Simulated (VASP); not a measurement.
# MgHOF (P1) in VASP: single point with r2SCAN

Aim: the single point of MgHOF with r2SCAN.

All numbers are computed with VASP 6.6.1; they aren't measurements. Logs are shortened: lines on timing, memory, paths and dates and some standing lists are left out, and cuts for length are marked.

## Step 1: The cell of the first run

The typed cell holds 16 atoms: a = 10.136 Å, b = 3.104 Å, c = 4.865 Å, α = 88.84°, β = 89.79°, γ = 88.88°.

## Step 2: Single point, r2SCAN

POSCAR reads:

```
MgHOF
1.0
   10.1359607000      0.0996678700      0.0182857600
    0.0302281000      3.1033761600      0.0319851600
    0.0084413700      0.0486807700      4.8644213900
Mg O H F
4 4 4 4
Direct
    0.1302050000      0.7521300000      0.5171670000
    0.3662890000      0.2533170000      0.0134490000
    0.6382160000      0.7434110000      0.9911930000
    0.8680950000      0.2525690000      0.4873280000
    0.4535440000      0.7423820000      0.7761550000
    0.0479640000      0.2509970000      0.2805130000
    0.9488500000      0.7498810000      0.7207230000
    0.5489540000      0.2473330000      0.2215670000
    0.9232200000      0.7516240000      0.9098200000
    0.5808030000      0.2510850000      0.4161760000
    0.4231760000      0.7480310000      0.5850590000
    0.0754020000      0.2621600000      0.0927080000
    0.2064830000      0.2366590000      0.7556180000
    0.2948450000      0.7508780000      0.2530810000
    0.6989580000      0.2538800000      0.7596960000
    0.7974410000      0.7520630000      0.2487640000
```

INCAR.step1 reads:

```
SYSTEM = MgHOF
PREC = Accurate
ENCUT = 520
ISMEAR = -1
SIGMA = 0.1
LREAL = Auto
LASPH = .TRUE.
NELM = 100
NBANDS = 46
GGA = PE
ALGO = Normal
EDIFF = 1E-4
LWAVE = .TRUE.
LCHARG = .FALSE.
```

INCAR.step2 reads:

```
SYSTEM = MgHOF
PREC = Accurate
ENCUT = 520
EDIFF = 1E-6
ISMEAR = -1
SIGMA = 0.1
LREAL = Auto
LASPH = .TRUE.
NELM = 100
ALGO = Normal
ISIF = 2
LWAVE = .FALSE.
LCHARG = .FALSE.
METAGGA = R2SCAN
LMIXTAU = .TRUE.
NBANDS = 46
ISTART = 1
```

KPOINTS reads:

```
Automatic mesh
0
Gamma
  2 6 4
  0.5 0 0
```

Potentials or basis: VASP PAW PBE potentials, release 64 (Mg, O, H, F).

Started as:

```bash
cat potpaw_PBE.64/Mg/POTCAR potpaw_PBE.64/O/POTCAR potpaw_PBE.64/H/POTCAR potpaw_PBE.64/F/POTCAR > POTCAR
cp INCAR.step1 INCAR
mpirun -np 1 vasp_std > vasp.out
cp INCAR.step2 INCAR
mpirun -np 1 vasp_std > vasp.out
```

OUTCAR:

```text
SYSTEM = MgHOF
   PREC = Accurate
   ENCUT = 520
   EDIFF = 1E-6
   ISMEAR = -1
   LREAL = Auto
   LASPH = .TRUE.
   NELM = 100
   ISIF = 2
   METAGGA = R2SCAN
   ISTART = 1

 ion  position               nearest neighbor table
   1  0.130  0.752  0.517-   6 2.07  13 2.08   7 2.08  13 2.09  14 2.10   6 2.14   4 3.05   4 3.11

   2  0.366  0.253  0.013-  13 2.05  14 2.07  14 2.07   5 2.10   8 2.11   5 2.15   3 3.15   3 3.17

   3  0.638  0.743  0.991-  15 2.00  15 2.03  16 2.05   8 2.10   8 2.13   5 2.15   2 3.15   2 3.17
                             4 3.65
   4  0.868  0.253  0.487-  16 2.04   7 2.07   6 2.08  16 2.10   7 2.11  15 2.16   1 3.05   1 3.11
                             3 3.65
   5  0.454  0.742  0.776-  11 0.98   2 2.10   3 2.15   2 2.15
   6  0.048  0.251  0.281-  12 0.95   1 2.07   4 2.08   1 2.14
   7  0.949  0.750  0.721-   9 0.96   4 2.07   1 2.08   4 2.11
   8  0.549  0.247  0.222-  10 1.00   3 2.10   2 2.11   3 2.13
   9  0.923  0.752  0.910-   7 0.96
  10  0.581  0.251  0.416-   8 1.00
  11  0.423  0.748  0.585-   5 0.98
  12  0.075  0.262  0.093-   6 0.95
  13  0.206  0.237  0.756-   2 2.05   1 2.08   1 2.09
  14  0.295  0.751  0.253-   2 2.07   2 2.07   1 2.10
  15  0.699  0.254  0.760-   3 2.00   3 2.03   4 2.16
  16  0.797  0.752  0.249-   4 2.04   3 2.05   4 2.10

  LATTYP: Found a triclinic cell.
 ALAT       =     7.8082572468
 B/A-ratio  =     0.3974879530
 C/A-ratio  =     1.7961299628
 COS(alpha) =     0.0000561520
 COS(beta)  =     0.4306131397
 COS(gamma) =     0.7823112947

  Lattice vectors:

 A1 = (   0.0520148300,   6.1580715500,  -4.8004510700)
 A2 = (   0.0302281000,   3.1033761600,   0.0319851600)
 A3 = (  10.1190779600,   0.0023063300,  -9.7105570200)

Analysis of symmetry for initial positions (statically):
=====================================================================
 Subroutine PRICEL returns:
 Original cell was already a primitive cell.

 Routine SETGRP: Setting up the symmetry group for a
 triclinic supercell.

 Subroutine GETGRP returns: Found  1 space group operations
 (whereof  1 operations were pure point group operations)
 out of a pool of  2 trial point group operations.

The static configuration has the point symmetry C_1 .

Analysis of symmetry for dynamics (positions and initial velocities):
[... 138 lines left out ...]
   EDIFF  = 0.1E-05   stopping-criterion for ELM
   LREAL  =      T    real-space projection
   EDIFFG = 0.1E-04   stopping-criterion for IOM
   NSW    =      0    number of steps for IOM
   IBRION =     -1    ionic relax: 0-MD 1-quasi-New 2-CG
   NFREE  =      0    steps in history (QN), initial steepest desc. (CG)
   ISIF   =      2    stress and relaxation
   ISYM   =      2    0-nonsym 1-usesym 2-fastsym
   POTIM  = 0.5000    time-step for ionic-motion
   TEBEG  =    0.0;   TEEND  =   0.0 temperature during run
   PSTRESS=    0.0 pullay stress
   NELECT =      64.0000    total number of electrons
   NUPDOWN=      -1.0000    fix difference up-down
   EMIN   =  10.00;   EMAX   =-10.00  energy-range for DOS
   EFERMI =   0.00;   METHOD = LEGACY
   ISMEAR =    -1;   SIGMA  =   0.10  broadening in eV -4-tet -1-fermi 0-gaus
   EFERMI_NEDOS =   21; number of points for ismear=-14 and -15
   IALGO  =     38    algorithm
   IMIX   =      4    mixing-type and parameters
     AMIX     =   0.40;   BMIX     =  1.00
     AMIX_MAG =   1.60;   BMIX_MAG =  1.00
  volume/ion in A,a.u.               =       9.56        64.52
  Fermi-wavevector in a.u.,A,eV,Ry     =   1.224392  2.313766 20.396983  1.499136
  Thomas-Fermi vector in A             =   2.359468
   LORBIT       =      0    0 simple, 1 ext, 2 COOP (PROOUT), +10 PAW based schemes
   METAGGA = R2SCAN    functional components
   LHFCALC =     F    Hartree Fock is set to
   AEXX    =    0.0000 exact exchange contribution
   IVDW    =     0    specifies the selected vdW correction
   LEPSILON=     F    determine dielectric tensor
   LRPA    =     F    only Hartree local field effects (RPA)
 non-spin polarized calculation
  energy-cutoff  :      520.00
  volume of cell :      152.98
 maximum number of plane-waves:      4137
 NGX is ok and might be reduce to    80
   NGX = 37   NGY = 11   NGZ = 19

 number of electron      64.0000012 magnetization

 Free energy of the ion-electron system (eV)
  ---------------------------------------------------
  ext. energy  EPLUGINS =         0.00000000
  ---------------------------------------------------
  free energy    TOTEN  =      -108.32994100 eV

  energy without entropy =     -108.32994100  energy(sigma->0) =     -108.32994100

 E-fermi :   2.4606     XC(G=0):  -9.9851

 val. band max:        0.2586743688   @ k =   0.2500  -0.0000  -0.0000
 cond. band min:       5.1129690545   @ k =   0.2500  -0.0000  -0.0000
 fundamental gap:      4.8542946857
 Fermi energy:         2.4605976878

 k-point     1 :       0.2500   -0.0000   -0.0000
  band No.  band energies     occupation
      1     -23.7897      2.00000
      2     -23.5435      2.00000
      3     -23.4498      2.00000
      4     -23.2045      2.00000
      5     -19.1772      2.00000
      6     -18.6307      2.00000
[... 1117 lines left out ...]
     43      12.5722      0.00000
     44      12.6355      0.00000
 [bands above 44 left out]

------------------------ aborting loop because EDIFF is reached ----------------------------------------

  FORCE on cell =-STRESS in cart. coord.  units (eV):
  Direction    XX          YY          ZZ          XY          YZ          ZX
  --------------------------------------------------------------------------------------
  -------------------------------------------------------------------------------------
  Total       -5.1672013     -4.8273258    -10.0555805     -1.0761634     -0.9667536     -0.9410934
  in kB      -54.1156708    -50.5561821   -105.3112596    -11.2705695    -10.1247302     -9.8559934
  external PRESSURE =     -69.9943708 kB  Pullay stress =       0.0000000 kB

 VOLUME and BASIS-vectors are now :
 -----------------------------------------------------------------------------
  energy-cutoff  :      520.00
  volume of cell :      152.98
      direct lattice vectors                 reciprocal lattice vectors
    10.135960700  0.099667870  0.018285760     0.098668356 -0.000959403 -0.000161621
     0.030228100  3.103376160  0.031985160    -0.003163336  0.322293708 -0.003219870
     0.008441370  0.048680770  4.864421390    -0.000350102 -0.002115580  0.205596075

 POSITION                                       TOTAL-FORCE (eV/Angst)
 -----------------------------------------------------------------------------------
      1.34685      2.37230      2.54216         0.219705     -0.156494     -0.217114
      3.72046      0.82330      0.08022         0.729977     -0.118828     -0.225433
      6.49977      2.41895      4.85703        -1.141826      0.146597      0.203394
      8.81073      0.89406      2.39452        -0.008522      0.035981      0.159533
      4.62610      2.38688      3.80758        -0.591663      0.124110      0.550032
      0.49612      0.79737      1.37344        -0.040770      0.106686      1.571850
[... 8 lines left out ...]
      7.09870      0.89453      3.71638         0.862810     -0.109082     -0.398201
      8.10766      2.42552      1.24873        -0.068392      0.021735      0.147028
 -----------------------------------------------------------------------------------
    total drift:                                0.017586      0.007703      0.004072

  FREE ENERGIE OF THE ION-ELECTRON SYSTEM (eV)
  ---------------------------------------------------
  free  energy   TOTEN  =      -108.3299410011 eV

  energy  without entropy=     -108.3299410010  energy(sigma->0) =     -108.32994100
```

Run time: 11 min. Hardware: 1 thread of Intel Xeon Platinum 8259CL at 2.50GHz (Skylake/Cascade Lake), shared host; peak memory 0.33 GiB.

What came out:

```yaml
Free_energy: -108.3299 eV
Pressure: -7.0 GPa
Largest_force: 1.681 eV/Å
Band_gap_on_the_k_mesh: 4.85 eV
```

Forces in eV/Å, atoms in the order of the input:
```
Mg   0.220 -0.156 -0.217
Mg   0.730 -0.119 -0.225
Mg  -1.142  0.147  0.203
Mg  -0.009  0.036  0.160
O   -0.592  0.124  0.550
O   -0.041  0.107  1.572
O   -0.003 -0.080 -1.381
O    0.936  0.004  0.594
H    0.081 -0.004  0.570
H   -0.958 -0.101 -1.378
H    0.522  0.045  0.626
H    0.005 -0.023 -0.558
F   -0.232  0.139 -0.203
F   -0.313 -0.030 -0.060
F    0.863 -0.109 -0.398
F   -0.068  0.022  0.147
```

Caveat: the stress differs along the axes, from -11 to -5 GPa; the PAW data sets were made with another functional, which shifts forces and pressure a little; a shifted mesh leaves out Γ, where band edges can lie. A k mesh can miss the band edges.
